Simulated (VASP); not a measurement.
# CoPd3 in VASP: a series of runs

Runs on CoPd3. Level: PBE. Tasks: single point.

Program: VASP 6.6.1. These are calculated values, not measurements. Logs are shortened: lines on timing, memory, paths and dates and some standing lists are left out, and cuts for length are marked.

### 1 The cell of the first run

The cell holds a slab with vacuum, 4 atoms: a = 2.753 Å, b = 2.753 Å, c = 20.586 Å, α = 90.00°, β = 90.00°, γ = 120.00°.

### 2 Single point, PBE, collinear spin, ferromagnetic start

INCAR

```
SYSTEM = CoPd3
ALGO = Normal
EDIFF = 1E-7
ENCUT = 520
GGA = PE
ISIF = 2
ISMEAR = -1
ISPIN = 2
LASPH = .True.
LCHARG = .False.
LMAXMIX = 4
LORBIT = 11
LREAL = .False.
LWAVE = .False.
MAGMOM = 0 0 0 2
NBANDS = 32
NELM = 150
PREC = Accurate
SIGMA = 0.15
```

KPOINTS

```
k-points
0
Gamma
  16 16 1
  0 0 0
```

POSCAR

```
CoPd3
1.0
    2.7527669101     -0.0000002865      0.0000000000
   -1.3763832070      2.3839662181      0.0000000000
    0.0000000000      0.0000000000     20.5861780000
Pd Co
3 1
Direct
    0.0000000000      0.0000000000      0.3363217234
    0.6666666667      0.3333333333      0.4485250589
    0.3333333333      0.6666666667      0.5620836023
    0.6666666667      0.3333333333      0.6606806253
```

Potentials or basis: VASP PAW PBE potentials, release 64 (Pd, Co).

Started as:

```bash
> cat potpaw_PBE.64/Pd/POTCAR potpaw_PBE.64/Co/POTCAR > POTCAR
> mpirun -np 1 vasp_std > vasp.out
```

OUTCAR:

```text
SYSTEM = CoPd3
   EDIFF = 1E-7
   ENCUT = 520
   GGA = PE
   ISIF = 2
   ISMEAR = -1
   ISPIN = 2
   LASPH = .True.
   LORBIT = 11
   LREAL = .False.
   NELM = 150
   PREC = Accurate

 ion  position               nearest neighbor table
   1  0.000  0.000  0.336-   2 2.80   2 2.80   2 2.80
   2  0.667  0.333  0.449-   1 2.80   1 2.80   1 2.80   3 2.83   3 2.83   3 2.83
   3  0.333  0.667  0.562-   4 2.58   4 2.58   4 2.58   2 2.83   2 2.83   2 2.83
   4  0.667  0.333  0.661-   3 2.58   3 2.58   3 2.58

  LATTYP: Found a hexagonal cell.
 ALAT       =     2.7527669101
 C/A-ratio  =     7.4783585651

  Lattice vectors:

 A1 = (   2.7527669101,  -0.0000002865,   0.0000000000)
 A2 = (  -1.3763832070,   2.3839662181,   0.0000000000)
 A3 = (   0.0000000000,   0.0000000000,  20.5861780000)

Analysis of symmetry for initial positions (statically):
=====================================================================
 Subroutine PRICEL returns:
 Original cell was already a primitive cell.

 Routine SETGRP: Setting up the symmetry group for a
 hexagonal supercell.

 Subroutine GETGRP returns: Found  6 space group operations
 (whereof  6 operations were pure point group operations)
 out of a pool of 24 trial point group operations.

The static configuration has the point symmetry C_3v.

Analysis of symmetry for dynamics (positions and initial velocities):
=====================================================================
 Subroutine PRICEL returns:
 Original cell was already a primitive cell.

 Routine SETGRP: Setting up the symmetry group for a
 hexagonal supercell.

 Subroutine GETGRP returns: Found  6 space group operations
 (whereof  6 operations were pure point group operations)
 out of a pool of 24 trial point group operations.

The dynamic configuration has the point symmetry C_3v.

Analysis of structural, dynamic, and magnetic symmetry:
=====================================================================
 Subroutine PRICEL returns:
 Original cell was already a primitive cell.

 Routine SETGRP: Setting up the symmetry group for a
 hexagonal supercell.

 Subroutine GETGRP returns: Found  6 space group operations
 (whereof  6 operations were pure point group operations)
 out of a pool of 24 trial point group operations.

The overall configuration has the point symmetry C_3v.

 Subroutine INISYM returns: Found  6 space group operations
 (whereof  6 operations are pure point group operations),
 and found     1 'primitive' translations

----------------------------------------------------------------------------------------

                                     Primitive cell

  volume of cell :     135.0969

  direct lattice vectors                    reciprocal lattice vectors
     2.752766910 -0.000000286  0.000000000     0.363270881  0.209734490  0.000000000
    -1.376383207  2.383966218  0.000000000     0.000000044  0.419469056  0.000000000
     0.000000000  0.000000000 20.586178000     0.000000000  0.000000000  0.048576283

  length of vectors
     2.752766910  2.752766910 20.586178000     0.419469056  0.419469056  0.048576283

  position of ions in fractional coordinates (direct lattice)
     0.000000000  0.000000000  0.336321723
     0.666666667  0.333333333  0.448525059
     0.333333333  0.666666667  0.562083602
     0.666666667  0.333333333  0.660680625

  ion indices of the primitive-cell ions
   primitive index   ion index
                 1           1
                 2           2
                 3           3
                 4           4

----------------------------------------------------------------------------------------

 KPOINTS: k-points

Automatic generation of k-mesh.
 Grid dimensions read from file:
 generate k-points for:   16   16    1

 Generating k-lattice:

  Cartesian coordinates                     Fractional coordinates (reciprocal lattice)
     0.022704430  0.013108406  0.000000000     0.062500000 -0.000000000  0.000000000
     0.000000003  0.026216816  0.000000000     0.000000000  0.062500000  0.000000000
     0.000000000  0.000000000  0.048576283     0.000000000  0.000000000  1.000000000

  Length of vectors
     0.026216816  0.026216816  0.048576283

  Shift w.r.t. Gamma in fractional coordinates (k-lattice)
     0.000000000  0.000000000  0.000000000

 Subroutine IBZKPT returns following result:
 ===========================================

 Found     30 irreducible k-points:

 Following reciprocal coordinates:
            Coordinates               Weight
  0.000000  0.000000  0.000000      1.000000
  0.062500  0.000000  0.000000      6.000000
  0.125000  0.000000  0.000000      6.000000
  0.187500  0.000000  0.000000      6.000000
  0.250000  0.000000  0.000000      6.000000
  0.312500  0.000000  0.000000      6.000000
[... 16 lines left out ...]
  0.187500  0.187500  0.000000      6.000000
  0.250000  0.187500  0.000000     12.000000
 [... further k-points ...]
   k-points           NKPTS =     30   k-points in BZ     NKDIM =     30   number of bands    NBANDS=     32
   number of dos      NEDOS =    301   number of ions     NIONS =      4
   total plane-waves  NPLWV =  64000
   dimension x,y,z NGX =    20 NGY =   20 NGZ =  160
   dimension x,y,z NGXF=    40 NGYF=   40 NGZF=  320
   ions per type =               3   1
   NGX,Y,Z   is equivalent  to a cutoff of  12.08, 12.08, 12.92 a.u.
   NGXF,Y,Z  is equivalent  to a cutoff of  24.16, 24.16, 25.84 a.u.
 SYSTEM =  CoPd3
   PREC   = accura    normal or accurate (medium, high low for compatibility)
   ISTART =      0    job   : 0-new  1-cont  2-samecut
   ICHARG =      2    charge: 1-file 2-atom 10-const
   ISPIN  =      2    spin polarized calculation?
   LNONCOLLINEAR =      F non collinear calculations
   LSORBIT =      F    spin-orbit coupling
   LASPH  =      T    aspherical Exc in radial PAW
   ENCUT  =  520.0 eV  38.22 Ry    6.18 a.u.   5.12  5.12 38.28*2*pi/ulx,y,z
   NELM   =    150;   NELMIN=  2; NELMDL= -5     # of ELM steps
   EDIFF  = 0.1E-06   stopping-criterion for ELM
   LREAL  =      F    real-space projection
   EDIFFG = 0.1E-05   stopping-criterion for IOM
   NSW    =      0    number of steps for IOM
   IBRION =     -1    ionic relax: 0-MD 1-quasi-New 2-CG
   NFREE  =      0    steps in history (QN), initial steepest desc. (CG)
   ISIF   =      2    stress and relaxation
   ISYM   =      2    0-nonsym 1-usesym 2-fastsym
   POTIM  = 0.5000    time-step for ionic-motion
   TEBEG  =    0.0;   TEEND  =   0.0 temperature during run
   PSTRESS=    0.0 pullay stress
   NELECT =      39.0000    total number of electrons
   NUPDOWN=      -1.0000    fix difference up-down
   EMIN   =  10.00;   EMAX   =-10.00  energy-range for DOS
   EFERMI =   0.00;   METHOD = LEGACY
   ISMEAR =    -1;   SIGMA  =   0.15  broadening in eV -4-tet -1-fermi 0-gaus
   EFERMI_NEDOS =   21; number of points for ismear=-14 and -15
   IALGO  =     38    algorithm
   IMIX   =      4    mixing-type and parameters
     AMIX     =   0.40;   BMIX     =  1.00
     AMIX_MAG =   1.60;   BMIX_MAG =  1.00
  volume/ion in A,a.u.               =      33.77       227.92
  Fermi-wavevector in a.u.,A,eV,Ry     =   1.081969  2.044624 15.927740  1.170656
  Thomas-Fermi vector in A             =   2.217998
   LORBIT       =     11    0 simple, 1 ext, 2 COOP (PROOUT), +10 PAW based schemes
   GGA     = PE    functional components
   LHFCALC =     F    Hartree Fock is set to
   AEXX    =    0.0000 exact exchange contribution
   IVDW    =     0    specifies the selected vdW correction
   LEPSILON=     F    determine dielectric tensor
   LRPA    =     F    only Hartree local field effects (RPA)
 spin polarized calculation
  energy-cutoff  :      520.00
  volume of cell :      135.10
 maximum number of plane-waves:      3665
   NGX = 11   NGY = 11   NGZ = 77

 number of electron      38.9999998 magnetization       2.4266788

 Free energy of the ion-electron system (eV)
  ---------------------------------------------------
  ext. energy  EPLUGINS =         0.00000000
  ---------------------------------------------------
  free energy    TOTEN  =       -21.28544828 eV

  energy without entropy =      -20.81849965  energy(sigma->0) =      -21.05197396

 E-fermi :   1.2034     XC(G=0):  -6.4143

 val. band max:        1.1987449170   @ k =   0.4375   0.0000   0.0000
 cond. band min:       1.2138918548   @ k =   0.0000   0.0000   0.0000
 fundamental gap:      0.0151469378
 Fermi energy:         1.2033943532

 spin component 1

 k-point     1 :       0.0000    0.0000    0.0000
  band No.  band energies     occupation
      1      -5.7660      1.00000
      2      -4.5948      1.00000
      3      -4.0130      1.00000
      4      -3.6948      1.00000
      5      -1.9227      1.00000
      6      -1.9227      1.00000
[... 805 lines left out ...]
     30      11.5083      0.00000
     31      11.8090      0.00000

 [... further k-points ...]

 spin component 2

 k-point     1 :       0.0000    0.0000    0.0000
  band No.  band energies     occupation
      1      -5.7400      1.00000
      2      -4.5673      1.00000
      3      -3.7944      1.00000
      4      -3.6225      1.00000
      5      -1.6991      1.00000
      6      -1.6430      1.00000
[... 805 lines left out ...]
     30      11.5920      0.00000
     31      11.8642      0.00000

 [... further k-points ...]

 [bands above 31 left out]

------------------------ aborting loop because EDIFF is reached ----------------------------------------

  FORCE on cell =-STRESS in cart. coord.  units (eV):
  Direction    XX          YY          ZZ          XY          YZ          ZX
  --------------------------------------------------------------------------------------
  -------------------------------------------------------------------------------------
  Total       -1.9923491     -1.9923491     -0.1049057      0.0000000      0.0000000     -0.0000000
  in kB      -23.6282078    -23.6282078     -1.2441265      0.0000000      0.0000000     -0.0000000
  external PRESSURE =     -16.1668474 kB  Pullay stress =       0.0000000 kB

 VOLUME and BASIS-vectors are now :
 -----------------------------------------------------------------------------
  energy-cutoff  :      520.00
  volume of cell :      135.10
      direct lattice vectors                 reciprocal lattice vectors
     2.752766910 -0.000000286  0.000000000     0.363270881  0.209734490  0.000000000
    -1.376383207  2.383966218  0.000000000     0.000000044  0.419469056  0.000000000
     0.000000000  0.000000000 20.586178000     0.000000000  0.000000000  0.048576283

 POSITION                                       TOTAL-FORCE (eV/Angst)
 -----------------------------------------------------------------------------------
      0.00000      0.00000      6.92358         0.000000      0.000000      0.010916
      1.37638      0.79466      9.23342         0.000000     -0.000000     -0.001933
      0.00000      1.58931     11.57115         0.000000     -0.000000      0.007320
      1.37638      0.79466     13.60089        -0.000000      0.000000     -0.016302
 -----------------------------------------------------------------------------------
    total drift:                                0.000000     -0.000000      0.000104

  FREE ENERGIE OF THE ION-ELECTRON SYSTEM (eV)
  ---------------------------------------------------
  free  energy   TOTEN  =       -21.2854482797 eV

  energy  without entropy=      -20.8184996454  energy(sigma->0) =      -21.05197396

 total charge

# of ion       s       p       d       tot
------------------------------------------
    1        0.461   0.337   8.486   9.284
    2        0.469   0.441   8.469   9.379
    3        0.504   0.499   8.475   9.478
    4        0.408   0.288   7.154   7.851
--------------------------------------------------
tot          1.842   1.565  32.585  35.992

 magnetization (x)

# of ion       s       p       d       tot
------------------------------------------
    1       -0.000  -0.001   0.044   0.042
    2       -0.003  -0.004   0.109   0.102
    3       -0.010  -0.020   0.331   0.301
    4       -0.000  -0.021   2.045   2.023
--------------------------------------------------
tot         -0.013  -0.046   2.528   2.469
```

Run time: 6.8 min. Hardware: 1 thread of Intel Xeon 6975P-C (Granite Rapids), shared host; peak memory 0.42 GiB.

What came out:

```yaml
Free_energy: -21.2854 eV
Largest_force: 0.016 eV/Å
Net_moment: 2.43 μB per cell
Site_moments: Pd +0.04, +0.10, +0.30; Co +2.02 μB
Valence_electrons_inside_the_program's_atomic_spheres: Pd 9.28, 9.38, 9.48; Co 7.85
```

Forces in eV/Å, atoms in the order of the input:
```
Pd   0.000  0.000  0.011
Pd   0.000  0.000 -0.002
Pd   0.000  0.000  0.007
Co   0.000  0.000 -0.016
```

Levels at points of the mesh, in eV from the Fermi level:
Spin up:
```tsv
k point	band 17	band 18	band 19	band 20	band 21	band 22	band 23	band 24	band 25	band 26
(0.00, 0.00, 0.00)	-1.90	-1.21	-1.21	-0.91	-0.91	-0.29	-0.29	0.01	1.11	4.67
(0.50, 0.00, 0.00)	-0.43	-0.32	0.06	0.30	1.44	2.05	3.23	3.68	5.20	7.27
```
Spin down:
| k point | band 16 | band 17 | band 18 | band 19 | band 20 | band 21 |
| --- | --- | --- | --- | --- | --- | --- |
| (0.00, 0.00, 0.00) | -0.93 | -0.82 | -0.36 | -0.36 | -0.16 | -0.16 |
| (0.50, 0.00, 0.00) | 0.08 | 0.15 | 0.33 | 0.42 | 0.87 | 1.63 |

### 3 Single point, PBE, collinear spin, ferromagnetic start

INCAR

```
ALGO = Normal
EDIFF = 1E-6
ENCUT = 520
GGA = PE
ISIF = 2
ISMEAR = -1
ISPIN = 2
LASPH = T
LCHARG = F
LMAXMIX = 4
LORBIT = 11
LREAL = F
LWAVE = F
MAGMOM = 0 0 0 2
NBANDS = 32
NELM = 150
PREC = Accurate
SIGMA = 0.15
```

KPOINTS

```
k-points
0
Gamma
  16 16 1
```

POSCAR

```
CoPd3
1.0
    2.7527669100     -0.0000002900      0.0000000000
   -1.3763832100      2.3839662200      0.0000000000
    0.0000000000      0.0000000000     20.5861780000
Pd Co
3 1
Direct
    0.0000000000      0.0000000000      0.3363217200
    0.6666666700      0.3333333300      0.4485250600
    0.3333333300      0.6666666700      0.5620836000
    0.6666666700      0.3333333300      0.6606806300
```

Potentials or basis: VASP PAW PBE potentials, release 64 (Pd, Co).

Started as:

```bash
> cat potpaw_PBE.64/Pd/POTCAR potpaw_PBE.64/Co/POTCAR > POTCAR
> mpirun -np 1 vasp_std > vasp.out
```

Wall time 6.4 min (1 thread of Intel Xeon 6975P-C (Granite Rapids), shared host); peak memory 0.41 GiB.

It converged, with:

```yaml
Free_energy: -21.2854 eV
Largest_force: 0.016 eV/Å
Net_moment: 2.43 μB per cell
Site_moments: Pd +0.04, +0.10, +0.30; Co +2.02 μB
Valence_electrons_inside_the_program's_atomic_spheres: Pd 9.28, 9.38, 9.48; Co 7.85
```

Forces on the atoms (eV/Å):
```
Pd   0.000  0.000  0.011
Pd   0.000  0.000 -0.002
Pd   0.000  0.000  0.007
Co   0.000  0.000 -0.016
```

Levels at points of the mesh, in eV from the Fermi level:
Spin up:
```
           k point  band 19  band 20  band 21  band 22  band 23  band 24
(0.00, 0.00, 0.00)    -1.21    -0.91    -0.91    -0.29    -0.29     0.01
(0.50, 0.00, 0.00)     0.06     0.30     1.44     2.05     3.23     3.68
```
Spin down:
```tsv
k point	band 14	band 15	band 16	band 17	band 18	band 19	band 20	band 21	band 22	band 23
(0.00, 0.00, 0.00)	-1.56	-0.93	-0.93	-0.82	-0.36	-0.36	-0.16	-0.16	0.08	0.47
(0.50, 0.00, 0.00)	-0.30	-0.11	0.08	0.15	0.33	0.42	0.87	1.63	2.18	3.42
```
